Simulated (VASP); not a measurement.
Level of theory: PBEsol GGA, VASP's PBE PAW potentials (set 64) (plane waves; VASP).

The input files of a VASP run:

INCAR:
```
# general
SYSTEM   =  FeS2
PREC     =  Accurate
ENCUT    =  400   # plane-wave cut-off (eV)
LREAL    =  F   # projection in real space or not
LASPH    =  T   # aspherical one-centre terms
ICHARG   =  11   # fixed density

# electronic loop
EDIFF    =  1E-7   # SCF stop (eV)
NELM     =  100
ALGO     =  Normal   # blocked Davidson
LMAXMIX  =  4   # l cut-off of mixed one-centre charges

# smearing
ISMEAR   =  0   # Gaussian
SIGMA    =  0.05   # width (eV)

# functional
GGA      =  PS

# output
LWAVE    =  F
LCHARG   =  F
LORBIT   =  11   # lm-projected
```

### KPOINTS
```
k-points along high-symmetry lines
7
Line-mode
Reciprocal
  0.000000   0.000000   0.000000 ! GAMMA
  0.000000   0.500000   0.000000 ! X

  0.000000   0.500000   0.000000 ! X
  0.000000   0.500000   0.500000 ! S

  0.000000   0.500000   0.500000 ! S
  0.000000   0.000000   0.500000 ! Y

  0.000000   0.000000   0.500000 ! Y
  0.000000   0.000000   0.000000 ! GAMMA

  0.000000   0.000000   0.000000 ! GAMMA
  0.500000   0.000000   0.000000 ! Z

  0.500000   0.000000   0.000000 ! Z
  0.500000   0.500000   0.000000 ! U

  0.500000   0.500000   0.000000 ! U
  0.500000   0.500000   0.500000 ! R

  0.500000   0.500000   0.500000 ! R
  0.500000   0.000000   0.500000 ! T

  0.500000   0.000000   0.500000 ! T
  0.500000   0.000000   0.000000 ! Z

  0.000000   0.500000   0.000000 ! X
  0.500000   0.500000   0.000000 ! U

  0.000000   0.000000   0.500000 ! Y
  0.500000   0.000000   0.500000 ! T

  0.000000   0.500000   0.500000 ! S
  0.500000   0.500000   0.500000 ! R
```

### POSCAR
```
FeS2
1
    3.3451309518     0.0000000000     0.0000000000
    0.0000000000     4.3711989501     0.0000000000
    0.0000000000    -0.0000000000     5.3357506984
Fe S
2 4
Direct
  0.0000000000   0.0000000000   0.0000000000
  0.5000000000   0.5000000000   0.5000000000
  0.0000000000   0.2063407785   0.3747410361
  0.5000000000   0.7063407785   0.1252589639
  0.5000000000   0.2936592215   0.8747410361
  0.0000000000   0.7936592215   0.6252589639
```

POTCAR, in this order: Fe S (PBE.64 set). Program: vasp_std. Read from the step before: CHGCAR.

What VASP printed:

**OSZICAR**
```
       N       E                     dE             d eps       ncg     rms          rms(c)
DAV:   1     0.287353307409E+03    0.28735E+03   -0.15771E+04  4032   0.144E+03
DAV:   2    -0.386535819880E+01   -0.29122E+03   -0.28612E+03  4080   0.357E+02
DAV:   3    -0.380067498560E+02   -0.34141E+02   -0.33023E+02  5816   0.125E+02
DAV:   4    -0.393649206060E+02   -0.13582E+01   -0.13512E+01  5296   0.261E+01
DAV:   5    -0.394228899406E+02   -0.57969E-01   -0.57926E-01  6088   0.490E+00
DAV:   6    -0.394238081931E+02   -0.91825E-03   -0.91798E-03  5496   0.619E-01
DAV:   7    -0.394238354783E+02   -0.27285E-04   -0.27283E-04  6016   0.907E-02
DAV:   8    -0.394238359602E+02   -0.48187E-06   -0.48243E-06  5240   0.102E-02
DAV:   9    -0.394238359748E+02   -0.14616E-07   -0.14565E-07  4184   0.151E-03
   1 F= -.39423836E+02 E0= -.39423836E+02  d E =-.679787E-16
```

**OUTCAR**
```
 val. band max:        8.2598361182   @ k =   0.0000   0.4167   0.0000

 cond. band min:       9.1283519454   @ k =   0.5000   0.0000   0.5000



 k-point     1 :       0.0000    0.0000    0.0000
  band No.  band energies     occupation
      1      -8.8386      2.00000
      2      -6.2534      2.00000
      3      -4.4377      2.00000
      4      -3.5875      2.00000
      5       0.2685      2.00000
      6       1.8589      2.00000
      7       2.4757      2.00000
      8       3.1744      2.00000
      9       3.9420      2.00000
     10       4.0026      2.00000
     11       4.2560      2.00000
     12       4.4274      2.00000
     13       4.7952      2.00000
     14       6.6695      2.00000
     15       6.8388      2.00000
     16       6.9496      2.00000
     17       7.1791      2.00000
     18       7.3589      2.00000
     19       7.3692      2.00000
     20       7.7001      2.00000
     21       9.3412      0.00000
     22       9.7081      0.00000
     23      11.0684      0.00000
     24      11.4551      0.00000

 k-point     2 :       0.0000    0.0833    0.0000
  band No.  band energies     occupation
      1      -8.7935      2.00000
      2      -6.2439      2.00000
      3      -4.4405      2.00000
      4      -3.7780      2.00000
      5       0.5230      2.00000
      6       1.7477      2.00000
      7       1.9855      2.00000
      8       3.6034      2.00000
      9       3.8812      2.00000
     10       4.0905      2.00000
     11       4.3705      2.00000
     12       4.4216      2.00000
     13       4.8473      2.00000
     14       6.7285      2.00000
     15       6.8561      2.00000
     16       6.9849      2.00000
     17       7.1662      2.00000
     18       7.3631      2.00000
     19       7.4173      2.00000
     20       7.6498      2.00000
     21       9.4341      0.00000
     22       9.7219      0.00000
     23      10.9504      0.00000
     24      11.4147      0.00000

...
```

The density is held fixed in this step, so its total energy and stress have no physical meaning.

The compound is FeS2 in the marcasite structure. It was relaxed first. The run is not spin-polarised, so no magnetic state was tried.
